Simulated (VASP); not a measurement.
Consider the following.

```xyz
3
Lattice="1.7370 -3.0086 0.0000 1.7370 3.0086 0.0000 0.0000 0.0000 6.1110" Properties=species:S:1:pos:R:3 pbc="T T T"
Ti     0.0000     0.0000     0.0000
Se     1.7370     1.0029     1.4905
Se     1.7370    -1.0029     4.6205
```

Calculation: SCAN meta-GGA, VASP's PBE PAW potentials (set 64) (plane waves; VASP). Run with 520 eV cut-off, 10×10×5 Γ-centred mesh, first-order Methfessel-Paxton smearing of 0.10 eV, potentials Ti_sv Se.

The ions and cell shape at fixed volume are relaxed. What does this cell relax into?

```xyz
3
Lattice="1.7560 -3.0414 0.0000 1.7560 3.0414 0.0000 0.0000 0.0000 5.9797" Properties=species:S:1:pos:R:3 pbc="T T T"
Ti     0.0000     0.0000     5.9797
Se     1.7560     1.0138     1.5254
Se     1.7560    -1.0138     4.4543
```
Space group P-3m1 (164), at a tolerance of 0.03 Å.

How much energy does the relaxation gain?

The energy (σ→0) changes by -15.2 meV/atom, in 9 ionic steps.

The compound is TiSe2 in the 1T layered structure. This cell is one point of a volume scan, at 0.94 of the reference volume. Symmetry was kept, so distortions that lower it aren't found.
